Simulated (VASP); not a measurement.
# LiGd (Pm-3m) in VASP: relaxation of cell and atoms with r2SCAN

Aim: the relaxation of cell and atoms of LiGd with r2SCAN.

Program: VASP 6.6.1. These are calculated values, not measurements. Logs are shortened: lines on timing, memory, paths and dates and some standing lists are left out, and cuts for length are marked.

## 1. The cell of the first run

It takes space group Pm-3m (No. 221, cubic). The conventional cell has a = 3.780 Å, b = 3.780 Å, c = 3.780 Å, α = 90.00°, β = 90.00°, γ = 90.00°. Gd (site symmetry m-3m) has 8 Li at 3.27 Å and 6 Gd at 3.78 Å within 4.3 Å. Within 4.3 Å of Li (site symmetry m-3m) lie 8 Gd at 3.27 Å and 6 Li at 3.78 Å.

## 2. Relaxation of cell and atoms, r2SCAN, collinear spin, ferromagnetic start

POSCAR reads:

```
LiGd
1.0
    3.7800000000      0.0000000000      0.0000000000
    0.0000000000      3.7800000000      0.0000000000
    0.0000000000      0.0000000000      3.7800000000
Gd Li
1 1
Direct
    0.0000000000      0.0000000000      0.0000000000
    0.5000000000      0.5000000000      0.5000000000
```

INCAR.step1 reads:

```
SYSTEM = LiGd
ALGO     = Normal         ! electronic algorithm
EDIFF    = 1E-4           ! SCF threshold, eV
ENCUT    = 600            ! plane-wave cutoff, eV
GGA      = PE             ! functional
ISMEAR   = 1              ! smearing method
ISPIN    = 2              ! spin polarisation
LASPH    = .TRUE.         ! aspherical terms in the spheres
LCHARG   = .FALSE.        ! write CHGCAR
LMAXMIX  = 6              ! l up to which the mixer works
LREAL    = .FALSE.        ! projectors in reciprocal space
LWAVE    = .TRUE.         ! write WAVECAR
MAGMOM   = 7 0            ! initial moments
NELM     = 150            ! most SCF steps
PREC     = Accurate       ! precision mode
SIGMA    = 0.05           ! smearing width, eV
```

INCAR.step2 reads:

```
SYSTEM = LiGd
ALGO     = Normal         ! electronic algorithm
EDIFF    = 1E-6           ! SCF threshold, eV
EDIFFG   = -0.03          ! ionic threshold
ENCUT    = 600            ! plane-wave cutoff, eV
IBRION   = 2              ! ionic algorithm
ISIF     = 3              ! what is computed and relaxed
ISMEAR   = 1              ! smearing method
ISPIN    = 2              ! spin polarisation
ISTART   = 1            
LASPH    = .TRUE.         ! aspherical terms in the spheres
LCHARG   = .FALSE.        ! write CHGCAR
LMAXMIX  = 6              ! l up to which the mixer works
LMIXTAU  = .TRUE.       
LORBIT   = 11             ! projections on sites
LREAL    = .FALSE.        ! projectors in reciprocal space
LWAVE    = .FALSE.        ! write WAVECAR
MAGMOM   = 7 0            ! initial moments
METAGGA  = R2SCAN         ! meta-GGA
NELM     = 150            ! most SCF steps
NSW      = 80             ! ionic steps
PREC     = Accurate       ! precision mode
SIGMA    = 0.05           ! smearing width, eV
```

KPOINTS reads:

```
k-points
0
G
  6 6 6
  0 0 0
```

Potentials or basis: VASP PAW PBE potentials, release 64 (Gd, Li_sv).

Command:

```bash
cat potpaw_PBE.64/Gd/POTCAR potpaw_PBE.64/Li_sv/POTCAR > POTCAR
cp INCAR.step1 INCAR
mpirun -np 1 vasp_std > vasp.out
cp INCAR.step2 INCAR
mpirun -np 1 vasp_std > vasp.out
```

OUTCAR:

```text
SYSTEM = LiGd
   EDIFF = 1E-6
   EDIFFG = -0.03
   ENCUT = 600
   IBRION = 2
   ISIF = 3
   ISMEAR = 1
   ISPIN = 2
   ISTART = 1
   LASPH = .TRUE.
   LORBIT = 11
   LREAL = .FALSE.
   METAGGA = R2SCAN
   NELM = 150
   NSW = 80
   PREC = Accurate

 ion  position               nearest neighbor table
   1  0.000  0.000  0.000-
   2  0.500  0.500  0.500-

  LATTYP: Found a simple cubic cell.
 ALAT       =     3.7800000000

  Lattice vectors:

 A1 = (   3.7800000000,   0.0000000000,   0.0000000000)
 A2 = (   0.0000000000,   3.7800000000,   0.0000000000)
 A3 = (   0.0000000000,   0.0000000000,   3.7800000000)

Analysis of symmetry for initial positions (statically):
=====================================================================
 Subroutine PRICEL returns:
 Original cell was already a primitive cell.

 Routine SETGRP: Setting up the symmetry group for a
 simple cubic supercell.

 Subroutine GETGRP returns: Found 48 space group operations
 (whereof 48 operations were pure point group operations)
 out of a pool of 48 trial point group operations.

The static configuration has the point symmetry O_h .

Analysis of symmetry for dynamics (positions and initial velocities):
=====================================================================
 Subroutine PRICEL returns:
 Original cell was already a primitive cell.

 Routine SETGRP: Setting up the symmetry group for a
 simple cubic supercell.

 Subroutine GETGRP returns: Found 48 space group operations
 (whereof 48 operations were pure point group operations)
 out of a pool of 48 trial point group operations.

The dynamic configuration has the point symmetry O_h .

Analysis of structural, dynamic, and magnetic symmetry:
=====================================================================
 Subroutine PRICEL returns:
 Original cell was already a primitive cell.

 Routine SETGRP: Setting up the symmetry group for a
 simple cubic supercell.

 Subroutine GETGRP returns: Found 48 space group operations
 (whereof 48 operations were pure point group operations)
 out of a pool of 48 trial point group operations.

The overall configuration has the point symmetry O_h .

 Subroutine INISYM returns: Found 48 space group operations
 (whereof 48 operations are pure point group operations),
 and found     1 'primitive' translations

----------------------------------------------------------------------------------------

                                     Primitive cell

  volume of cell :      54.0102

  direct lattice vectors                    reciprocal lattice vectors
     3.780000000  0.000000000  0.000000000     0.264550265  0.000000000  0.000000000
     0.000000000  3.780000000  0.000000000     0.000000000  0.264550265  0.000000000
     0.000000000  0.000000000  3.780000000     0.000000000  0.000000000  0.264550265

  length of vectors
     3.780000000  3.780000000  3.780000000     0.264550265  0.264550265  0.264550265

  position of ions in fractional coordinates (direct lattice)
     0.000000000  0.000000000  0.000000000
     0.500000000  0.500000000  0.500000000

  ion indices of the primitive-cell ions
   primitive index   ion index
                 1           1
                 2           2

----------------------------------------------------------------------------------------

 KPOINTS: k-points

Automatic generation of k-mesh.
 Grid dimensions read from file:
 generate k-points for:    6    6    6

 Generating k-lattice:

  Cartesian coordinates                     Fractional coordinates (reciprocal lattice)
     0.044091711  0.000000000  0.000000000     0.166666667  0.000000000  0.000000000
     0.000000000  0.044091711  0.000000000     0.000000000  0.166666667  0.000000000
     0.000000000  0.000000000  0.044091711     0.000000000  0.000000000  0.166666667

  Length of vectors
     0.044091711  0.044091711  0.044091711

  Shift w.r.t. Gamma in fractional coordinates (k-lattice)
     0.000000000  0.000000000  0.000000000

 Subroutine IBZKPT returns following result:
 ===========================================

 Found     20 irreducible k-points:

 Following reciprocal coordinates:
            Coordinates               Weight
  0.000000  0.000000  0.000000      1.000000
  0.166667  0.000000  0.000000      6.000000
  0.333333  0.000000  0.000000      6.000000
  0.500000  0.000000  0.000000      3.000000
  0.166667  0.166667  0.000000     12.000000
  0.333333  0.166667  0.000000     24.000000
[... 12 lines left out ...]
  0.500000  0.500000  0.333333      6.000000
  0.500000  0.500000  0.500000      1.000000
   k-points           NKPTS =     20   k-points in BZ     NKDIM =     20   number of bands    NBANDS=     18
   number of dos      NEDOS =    301   number of ions     NIONS =      2
   total plane-waves  NPLWV =  27000
   dimension x,y,z NGX =    30 NGY =   30 NGZ =   30
   dimension x,y,z NGXF=    60 NGYF=   60 NGZF=   60
   ions per type =               1   1
   NGX,Y,Z   is equivalent  to a cutoff of  13.19, 13.19, 13.19 a.u.
   NGXF,Y,Z  is equivalent  to a cutoff of  26.39, 26.39, 26.39 a.u.
 SYSTEM =  LiGd
   PREC   = accura    normal or accurate (medium, high low for compatibility)
   ISTART =      1    job   : 0-new  1-cont  2-samecut
   ICHARG =      0    charge: 1-file 2-atom 10-const
   ISPIN  =      2    spin polarized calculation?
   LNONCOLLINEAR =      F non collinear calculations
   LSORBIT =      F    spin-orbit coupling
   LASPH  =      T    aspherical Exc in radial PAW
   ENCUT  =  600.0 eV  44.10 Ry    6.64 a.u.   7.55  7.55  7.55*2*pi/ulx,y,z
   NELM   =    150;   NELMIN=  2; NELMDL=  0     # of ELM steps
   EDIFF  = 0.1E-05   stopping-criterion for ELM
   LREAL  =      F    real-space projection
   EDIFFG = -.3E-01   stopping-criterion for IOM
   NSW    =     80    number of steps for IOM
   IBRION =      2    ionic relax: 0-MD 1-quasi-New 2-CG
   NFREE  =      1    steps in history (QN), initial steepest desc. (CG)
   ISIF   =      3    stress and relaxation
   ISYM   =      2    0-nonsym 1-usesym 2-fastsym
   POTIM  = 0.5000    time-step for ionic-motion
   TEBEG  =    0.0;   TEEND  =   0.0 temperature during run
   PSTRESS=    0.0 pullay stress
   NELECT =      21.0000    total number of electrons
   NUPDOWN=      -1.0000    fix difference up-down
   EMIN   =  10.00;   EMAX   =-10.00  energy-range for DOS
   EFERMI =   0.00;   METHOD = LEGACY
   ISMEAR =     1;   SIGMA  =   0.05  broadening in eV -4-tet -1-fermi 0-gaus
   EFERMI_NEDOS =   21; number of points for ismear=-14 and -15
   IALGO  =     38    algorithm
   IMIX   =      4    mixing-type and parameters
     AMIX     =   0.40;   BMIX     =  1.00
     AMIX_MAG =   1.60;   BMIX_MAG =  1.00
  volume/ion in A,a.u.               =      27.01       182.24
  Fermi-wavevector in a.u.,A,eV,Ry     =   1.194876  2.257988 19.425424  1.427728
  Thomas-Fermi vector in A             =   2.330855
   LORBIT       =     11    0 simple, 1 ext, 2 COOP (PROOUT), +10 PAW based schemes
   METAGGA = R2SCAN    functional components
   LHFCALC =     F    Hartree Fock is set to
   AEXX    =    0.0000 exact exchange contribution
   IVDW    =     0    specifies the selected vdW correction
   LEPSILON=     F    determine dielectric tensor
   LRPA    =     F    only Hartree local field effects (RPA)
 conjugate gradient relaxation of ions
 spin polarized calculation
 Methfessel and Paxton  Order N= 1 SIGMA  =   0.05
  energy-cutoff  :      600.00
  volume of cell :       54.01
 maximum number of plane-waves:      1856
   NGX = 15   NGY = 15   NGZ = 15

 number of electron      21.0000005 magnetization       8.7390404

 Free energy of the ion-electron system (eV)
  ---------------------------------------------------
  ext. energy  EPLUGINS =         0.00000000
  ---------------------------------------------------
  free energy    TOTEN  =       -43.17624640 eV

  energy without entropy =      -43.17582955  energy(sigma->0) =      -43.17610745

 E-fermi :   1.9210     XC(G=0):  -9.4173

 val. band max:        1.9153659144   @ k =   0.3333   0.3333   0.0000
 cond. band min:       1.9993816343   @ k =   0.5000   0.3333   0.0000
 fundamental gap:      0.0840157199
 Fermi energy:         1.9209976990

 spin component 1

 k-point     1 :       0.0000    0.0000    0.0000
  band No.  band energies     occupation
      1     -45.5030      1.00000
      2     -45.4443      1.00000
      3     -22.0282      1.00000
      4     -22.0282      1.00000
      5     -22.0282      1.00000
      6      -4.0096      1.00000
[... 10 lines left out ...]
     17       5.7229      0.00000
     18       5.7229      0.00000
[... 379 lines left out ...]
 k-point    20 :       0.5000    0.5000    0.5000
  band No.  band energies     occupation
      1     -45.4698      1.00000
      2     -45.4387      1.00000
      3     -22.2291      1.00000
      4     -22.2291      1.00000
      5     -22.2291      1.00000
      6      -4.0186      1.00000
[... 10 lines left out ...]
     17       6.0850      0.00000
     18       6.0850      0.00000
 Fermi energy:         1.9209976990

 spin component 2

 k-point     1 :       0.0000    0.0000    0.0000
  band No.  band energies     occupation
      1     -45.4256      1.00000
      2     -41.4183      1.00000
      3     -19.0511      1.00000
      4     -19.0511      1.00000
      5     -19.0511      1.00000
      6      -1.6193      1.00000
[... 10 lines left out ...]
     17       7.4238      0.00000
     18       7.4238      0.00000
[... 379 lines left out ...]
 k-point    20 :       0.5000    0.5000    0.5000
  band No.  band energies     occupation
      1     -45.4240      1.00000
      2     -41.3771      1.00000
      3     -19.2528      1.00000
      4     -19.2528      1.00000
      5     -19.2528      1.00000
      6       1.7270      1.00000
[... 10 lines left out ...]
     17       8.4911      0.00000
     18       8.4911      0.00000

------------------------ aborting loop because EDIFF is reached ----------------------------------------

  FORCE on cell =-STRESS in cart. coord.  units (eV):
  Direction    XX          YY          ZZ          XY          YZ          ZX
  --------------------------------------------------------------------------------------
  -------------------------------------------------------------------------------------
  Total       -0.0587781     -0.0587781     -0.0587781     -0.0000000     -0.0000000     -0.0000000
  in kB       -1.7436153     -1.7436153     -1.7436153     -0.0000000     -0.0000000     -0.0000000
  external PRESSURE =      -1.7436153 kB  Pullay stress =       0.0000000 kB

 VOLUME and BASIS-vectors are now :
 -----------------------------------------------------------------------------
  energy-cutoff  :      600.00
  volume of cell :       54.01
      direct lattice vectors                 reciprocal lattice vectors
     3.780000000  0.000000000  0.000000000     0.264550265  0.000000000  0.000000000
     0.000000000  3.780000000  0.000000000     0.000000000  0.264550265  0.000000000
     0.000000000  0.000000000  3.780000000     0.000000000  0.000000000  0.264550265

 POSITION                                       TOTAL-FORCE (eV/Angst)
 -----------------------------------------------------------------------------------
      0.00000      0.00000      0.00000         0.000000      0.000000      0.000000
      1.89000      1.89000      1.89000         0.000000      0.000000      0.000000
 -----------------------------------------------------------------------------------
    total drift:                               -0.000000      0.000000      0.000000

  FREE ENERGIE OF THE ION-ELECTRON SYSTEM (eV)
  ---------------------------------------------------
  free  energy   TOTEN  =       -43.1762464015 eV

  energy  without entropy=      -43.1758295547  energy(sigma->0) =      -43.17610745

 reached required accuracy - stopping structural energy minimisation

 total charge

# of ion       s       p       d       f       tot
--------------------------------------------------
    1        2.061   5.605   0.578   6.921  15.165
    2        2.042   0.020   0.000   0.000   2.062
--------------------------------------------------
tot          4.103   5.625   0.578   6.921  17.227

 magnetization (x)

# of ion       s       p       d       f       tot
--------------------------------------------------
    1        0.013  -0.100   0.418   6.911   7.242
    2       -0.002   0.010   0.000   0.000   0.008
--------------------------------------------------
tot          0.011  -0.090   0.418   6.911   7.250
```

It took 2 min on 1 thread of AMD EPYC 9R45 (Zen 5), shared host; peak memory 0.2 GiB.

Results:

```
Free energy                                           : -43.1762 eV
Pressure after relaxing                               : -0.2 GPa
Net moment                                            : 8.74 μB per cell
Site moments                                          : Gd +7.24; Li +0.01 μB
Valence electrons inside the program's atomic spheres : Gd 15.16; Li 2.06
```

Final structure:
```yaml
crystal:
  lattice:
    - [3.78000, 0.00000, 0.00000]
    - [0.00000, 3.78000, 0.00000]
    - [0.00000, 0.00000, 3.78000]
  atoms:
    - { symbol: Gd, position: [0.00000, 0.00000, 0.00000] }
    - { symbol: Li, position: [0.50000, 0.50000, 0.50000] }
```

Caveat: the cutoff is under 1.25 times the usual one of these potentials, so pressure, stress and relaxed cells hold a basis-set (Pulay) error; the relaxation stopped at its first step, so nothing moved; the PAW data sets were made with another functional, which shifts forces and pressure a little; spin-orbit coupling is left out, which moves the levels of the heavy elements; semilocal functionals describe open f shells poorly, which spoils levels, moments and volumes.
